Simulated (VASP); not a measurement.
The input files of a VASP run:

File KPOINTS:
```
Automatic mesh
0
Gamma
7 7 4
0 0 0
```

**INCAR**
```
SYSTEM = MnSb
PREC = Accurate
ENCUT = 400
EDIFF = 1E-6
NELM = 100
ALGO = Normal
LREAL = .FALSE.
LASPH = .TRUE.
ISMEAR = 1
SIGMA = 1.5
GGA = PE
LMAXMIX = 4
ISPIN = 2
MAGMOM = 3.6 3.6 0.0 0.0
LORBIT = 10
LWAVE = .FALSE.
LCHARG = .FALSE.
ISIF = 2
```

POSCAR:
```
MnSb
1
    2.0650000000    -3.5766850000     0.0000000000
    2.0650000000     3.5766850000     0.0000000000
    0.0000000000     0.0000000000     5.7900000000
Mn Sb
2 2
Direct
  0.0000000000   0.0000000000   0.5000000000
  0.0000000000   0.0000000000   0.0000000000
  0.3333330000   0.6666670000   0.2500000000
  0.6666670000   0.3333330000   0.7500000000
```

POTCAR, in this order: Mn_pv Sb (PBE.64 set). Program: vasp_std.

Problem. Does this input run properly? What does VASP do?

Solution. There is a fault: SIGMA is far too large. The run ends without an error. Against the sound run, the energy per atom (σ→0) increases by 0.017 eV/atom; the pressure falls by 1.17 GPa; the cell moment decreases by 0.12 μB.

### standard output
```
 POSCAR found type information on POSCAR MnSb
 POSCAR found :  2 types and       4 ions
 Reading from existing POTCAR
 Reading from existing POTCAR
 LDA part: xc-table for (Slater+PW92), standard interpolation
 POSCAR, INCAR and KPOINTS ok, starting setup
 WAVECAR not read
 entering main loop
       N       E                     dE             d eps       ncg     rms          rms(c)
DAV:   1     0.270030879558E+03    0.27003E+03   -0.16885E+04  2920   0.114E+03
DAV:   2    -0.134048781455E+02   -0.28344E+03   -0.27376E+03  2598   0.341E+02
DAV:   3    -0.276675943679E+02   -0.14263E+02   -0.13845E+02  2912   0.847E+01
DAV:   4    -0.279687837469E+02   -0.30119E+00   -0.30069E+00  2864   0.120E+01
DAV:   5    -0.279746239625E+02   -0.58402E-02   -0.58467E-02  2790   0.195E+00    0.149E+01
DAV:   6    -0.302644567649E+02   -0.22898E+01   -0.33891E+01  2650   0.568E+01    0.230E+01
DAV:   7    -0.259573688642E+02    0.43071E+01   -0.17961E+01  2598   0.417E+01    0.593E+00
DAV:   8    -0.260736095410E+02   -0.11624E+00   -0.83826E-01  2620   0.489E+00    0.263E+00
DAV:   9    -0.260776817066E+02   -0.40722E-02   -0.14426E-01  2688   0.303E+00    0.125E+00
DAV:  10    -0.260820738757E+02   -0.43922E-02   -0.15901E-02  2754   0.734E-01    0.731E-01
DAV:  11    -0.260826320746E+02   -0.55820E-03   -0.16643E-03  2662   0.257E-01    0.389E-01
DAV:  12    -0.260831135037E+02   -0.48143E-03   -0.12100E-03  2784   0.308E-01    0.155E-01
DAV:  13    -0.260831153539E+02   -0.18502E-05   -0.28088E-04  2672   0.132E-01    0.748E-02
DAV:  14    -0.260831212121E+02   -0.58581E-05   -0.38133E-05  2634   0.454E-02    0.315E-02
DAV:  15    -0.260831228144E+02   -0.16024E-05   -0.36666E-06  2176   0.185E-02    0.111E-02
DAV:  16    -0.260831219455E+02    0.86895E-06   -0.52075E-07  1418   0.469E-03
   1 F= -.26083122E+02 E0= -.26264519E+02  d E =0.544192E+00  mag=     6.4562
```

### OUTCAR
```
------------------------ aborting loop because EDIFF is reached ----------------------------------------
  FORCE on cell =-STRESS in cart. coord.  units (eV):
  Direction    XX          YY          ZZ          XY          YZ          ZX
  --------------------------------------------------------------------------------------
  Total       -2.3831291     -2.3831292     -2.9957230      0.0000000     -0.0000000      0.0000000
  in kB      -44.6425350    -44.6425371    -56.1180967      0.0000000     -0.0000000      0.0000000
  external PRESSURE =     -48.4677229 kB  Pullay stress =       0.0000000 kB
  volume of cell :       85.53
      direct lattice vectors                 reciprocal lattice vectors
     2.065000000 -3.576685000  0.000000000     0.242130751 -0.139794251  0.000000000
     2.065000000  3.576685000  0.000000000     0.242130751  0.139794251  0.000000000
     0.000000000  0.000000000  5.790000000     0.000000000  0.000000000  0.172711572
 POSITION                                       TOTAL-FORCE (eV/Angst)
 -----------------------------------------------------------------------------------
      0.00000      0.00000      2.89500         0.000000     -0.000000      0.000000
      0.00000      0.00000      0.00000         0.000000     -0.000000      0.000000
      2.06500      1.19223      1.44750        -0.000000      0.000000      0.000000
      2.06500     -1.19223      4.34250        -0.000000      0.000000     -0.000000
 -----------------------------------------------------------------------------------
    total drift:                                0.000000      0.000000      0.000000
  FREE ENERGIE OF THE ION-ELECTRON SYSTEM (eV)
  ---------------------------------------------------
  free  energy   TOTEN  =       -26.0831219455 eV

  energy  without entropy=      -26.6273140178  energy(sigma->0) =      -26.26451930

 total charge

# of ion       s       p       d       tot
------------------------------------------
    1        0.271   6.208   5.053  11.531
    2        0.271   6.208   5.053  11.531
    3        1.136   1.263   0.043   2.441
    4        1.136   1.263   0.043   2.441
--------------------------------------------------
tot          2.814  14.941  10.190  27.946

 magnetization (x)

# of ion       s       p       d       tot
------------------------------------------
    1        0.034   0.022   3.270   3.326
    2        0.034   0.022   3.270   3.326
    3        0.006  -0.160   0.005  -0.150
    4        0.006  -0.160   0.005  -0.150
--------------------------------------------------
tot          0.078  -0.277   6.550   6.351
```
(Selected blocks of OUTCAR.)

To mend it, set SIGMA = 0.1.

The mended run (PBE GGA, plane waves, VASP's PBE PAW potentials (set 64)) converges, and its OSZICAR ends with
```
   1 F= -.26333063E+02 E0= -.26332685E+02  d E =-.113514E-02  mag=     6.5796
```

The compound is MnSb in the NiAs type structure. The cell was not relaxed at this level.
